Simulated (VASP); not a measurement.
All values below come from PBE GGA, VASP's PBE PAW potentials (set 64) (plane waves; VASP 6.6.1).

A VASP calculation is set up with these files.

### KPOINTS
```
Automatic mesh
0
Gamma
4 4 4
0 0 0
```

**INCAR**
```
ENCUT  =  400
ISMEAR  =  0   # Gaussian
SIGMA  =  0.05   # width (eV)
LCHARG  =  .FALSE.
ALGO  =  Normal   # blocked Davidson
SYSTEM  =  Ge8
GGA  =  PE
LASPH  =  .TRUE.
LREAL  =  .FALSE.
NELM  =  100
LWAVE  =  .TRUE.
PREC  =  Accurate
EDIFF  =  1E-6   # SCF stop (eV)
LMAXMIX  =  4   # l cut-off of mixed one-centre charges
```

**POSCAR**
```
Ge8
1
    5.7498159747     0.0000000000     0.0000000000
    0.0000000000     5.7498159747     0.0000000000
    0.0000000000     0.0000000000     5.7498159747
Ge
8
Direct
  0.0000000000   0.0000000000   0.0000000000
  0.2500000000   0.2500000000   0.2500000000
  0.5000000000   0.5000000000   0.0000000000
  0.7500000000   0.7500000000   0.2500000000
  0.5000000000   0.0000000000   0.5000000000
  0.7500000000   0.2500000000   0.7500000000
  0.0000000000   0.5000000000   0.5000000000
  0.2500000000   0.7500000000   0.7500000000
```

POTCAR, in this order: Ge_d (PBE.64 set). Program: vasp_std.

The run wrote:

### OUTCAR
```
 ion  position               nearest neighbor table
   1  0.000  0.000  0.000-   2 2.49   4 2.49   6 2.49   8 2.49
   2  0.250  0.250  0.250-   1 2.49   3 2.49   5 2.49   7 2.49
   3  0.500  0.500  0.000-   2 2.49   4 2.49   6 2.49   8 2.49
   4  0.750  0.750  0.250-   1 2.49   3 2.49   5 2.49   7 2.49
   5  0.500  0.000  0.500-   2 2.49   4 2.49   6 2.49   8 2.49
   6  0.750  0.250  0.750-   1 2.49   3 2.49   5 2.49   7 2.49
   7  0.000  0.500  0.500-   2 2.49   4 2.49   6 2.49   8 2.49
   8  0.250  0.750  0.750-   1 2.49   3 2.49   5 2.49   7 2.49
  LATTYP: Found a simple cubic cell.
 ALAT       =     5.7498159747
 Subroutine PRICEL returns following result:
  LATTYP: Found a face centered cubic cell.
 ALAT       =     5.7498159747
 Subroutine GETGRP returns: Found 48 space group operations
The static configuration has the point symmetry T_d .
 The point group associated with its full space group is O_h .
The dynamic configuration has the point symmetry T_d .
 Subroutine INISYM returns: Found 48 space group operations
 Subroutine IBZKPT returns following result:
 Found     10 irreducible k-points:

 Following reciprocal coordinates:
            Coordinates               Weight
  0.000000  0.000000  0.000000      1.000000
  0.250000  0.000000  0.000000      6.000000
  0.500000  0.000000  0.000000      3.000000
  0.250000  0.250000  0.000000     12.000000
  0.500000  0.250000  0.000000     12.000000
  0.500000  0.500000  0.000000      3.000000
  0.250000  0.250000  0.250000      8.000000
  0.500000  0.250000  0.250000     12.000000
  0.500000  0.500000  0.250000      6.000000
  0.500000  0.500000  0.500000      1.000000
   k-points           NKPTS =     10   k-points in BZ     NKDIM =     10   number of bands    NBANDS=     67
   number of dos      NEDOS =    301   number of ions     NIONS =      8
   total plane-waves  NPLWV =  64000
   dimension x,y,z NGX =    40 NGY =   40 NGZ =   40
   dimension x,y,z NGXF=    80 NGYF=   80 NGZF=   80
   ions per type =               8
...
```

**OSZICAR**
```
       N       E                     dE             d eps       ncg     rms          rms(c)
DAV:   1     0.126217677128E+04    0.12622E+04   -0.44987E+04  1530   0.399E+03
DAV:   2     0.209666788374E+03   -0.10525E+04   -0.10203E+04  1340   0.957E+02
DAV:   3    -0.163929492856E+02   -0.22606E+03   -0.21588E+03  1444   0.238E+02
DAV:   4    -0.357446519702E+02   -0.19352E+02   -0.19015E+02  1514   0.785E+01
DAV:   5    -0.363663804343E+02   -0.62173E+00   -0.61901E+00  1468   0.155E+01    0.611E+00
DAV:   6    -0.361984792474E+02    0.16790E+00   -0.26510E-01  1615   0.276E+00    0.358E+00
DAV:   7    -0.360884942846E+02    0.10998E+00   -0.19258E-01  1468   0.219E+00    0.269E-01
DAV:   8    -0.360946420100E+02   -0.61477E-02   -0.18361E-02  1554   0.890E-01    0.143E-01
DAV:   9    -0.360966758686E+02   -0.20339E-02   -0.23891E-03  1726   0.148E-01    0.224E-02
DAV:  10    -0.360967074310E+02   -0.31562E-04   -0.79788E-05  1535   0.698E-02    0.974E-03
DAV:  11    -0.360967193411E+02   -0.11910E-04   -0.23575E-05  1454   0.265E-02    0.391E-03
DAV:  12    -0.360967202452E+02   -0.90410E-06   -0.20699E-06   992   0.144E-02
   1 F= -.36096720E+02 E0= -.36095612E+02  d E =-.221605E-02
```

File OUTCAR:
```
------------------------ aborting loop because EDIFF is reached ----------------------------------------
  FORCE on cell =-STRESS in cart. coord.  units (eV):
  Direction    XX          YY          ZZ          XY          YZ          ZX
  --------------------------------------------------------------------------------------
  Total        0.1140676      0.1140676      0.1140676      0.0000000      0.0000000     -0.0000000
  in kB        0.9614157      0.9614157      0.9614157      0.0000000      0.0000000     -0.0000000
  external PRESSURE =       0.9614157 kB  Pullay stress =       0.0000000 kB
  volume of cell :      190.09
      direct lattice vectors                 reciprocal lattice vectors
     5.749815975  0.000000000  0.000000000     0.173918610  0.000000000  0.000000000
     0.000000000  5.749815975  0.000000000     0.000000000  0.173918610  0.000000000
     0.000000000  0.000000000  5.749815975     0.000000000  0.000000000  0.173918610
 POSITION                                       TOTAL-FORCE (eV/Angst)
 -----------------------------------------------------------------------------------
      0.00000      0.00000      0.00000         0.000000     -0.000000      0.000000
      1.43745      1.43745      1.43745         0.000000      0.000000     -0.000000
      2.87491      2.87491      0.00000         0.000000     -0.000000      0.000000
      4.31236      4.31236      1.43745        -0.000000      0.000000     -0.000000
      2.87491      0.00000      2.87491        -0.000000     -0.000000      0.000000
      4.31236      1.43745      4.31236        -0.000000      0.000000     -0.000000
      0.00000      2.87491      2.87491         0.000000     -0.000000      0.000000
      1.43745      4.31236      4.31236        -0.000000      0.000000     -0.000000
 -----------------------------------------------------------------------------------
    total drift:                               -0.000000     -0.000000     -0.000000
  FREE ENERGIE OF THE ION-ELECTRON SYSTEM (eV)
  ---------------------------------------------------
  free  energy   TOTEN  =       -36.0967202452 eV

  energy  without entropy=      -36.0945041999  energy(sigma->0) =      -36.09561222
```
(Selected blocks of OUTCAR.)

File OUTCAR:
```
 val. band max:        4.5338705495   @ k =   0.0000   0.0000   0.0000

 cond. band min:       4.5754501160   @ k =   0.5000   0.5000   0.5000


 Fermi energy:         4.5342389196

 k-point     1 :       0.0000    0.0000    0.0000
  band No.  band energies     occupation
      1     -20.2400      2.00000
      2     -20.2400      2.00000
      3     -20.2400      2.00000
      4     -20.2400      2.00000
      5     -20.2400      2.00000
      6     -20.2400      2.00000
      7     -20.2098      2.00000
      8     -20.2098      2.00000
      9     -20.2098      2.00000
     10     -20.1777      2.00000
     11     -20.1777      2.00000
     12     -20.1631      2.00000
     13     -20.1631      2.00000
     14     -20.1631      2.00000
     15     -20.1631      2.00000
     16     -20.1631      2.00000
     17     -20.1631      2.00000
     18     -20.0776      2.00000
     19     -20.0776      2.00000
     20     -20.0776      2.00000
     21     -20.0776      2.00000
     22     -20.0776      2.00000
     23     -20.0776      2.00000
     24     -20.0270      2.00000
     25     -20.0270      2.00000
     26     -20.0270      2.00000
     27     -20.0270      2.00000
     28     -20.0270      2.00000
     29     -20.0270      2.00000
     30     -19.9922      2.00000
     31     -19.9922      2.00000
     32     -19.9922      2.00000
     33     -19.9822      2.00000
     34     -19.9822      2.00000
     35     -19.9446      2.00000
     36     -19.9446      2.00000
     37     -19.9446      2.00000
     38     -19.9446      2.00000
     39     -19.9446      2.00000
     40     -19.9446      2.00000
     41      -7.8783      2.00000
     42      -4.1752      2.00000
     43      -4.1752      2.00000
     44      -4.1752      2.00000
     45      -4.1752      2.00000
     46      -4.1752      2.00000
     47      -4.1752      2.00000
     48       1.6258      2.00000
     49       1.6258      2.00000
     50       1.6258      2.00000
     51       1.6258      2.00000
...
```

The cell is the conventional cubic cell of diamond-structure germanium, a supercell of the primitive one, so the primitive cell's L points fold onto (0.5, 0.5, 0.5). PBE makes germanium a metal here, with no gap: the Fermi level lies at the top of the valence bands at Γ, where levels are partly filled. The "val. band max" and "cond. band min" lines therefore don't give a band gap. Real germanium is a semiconductor.
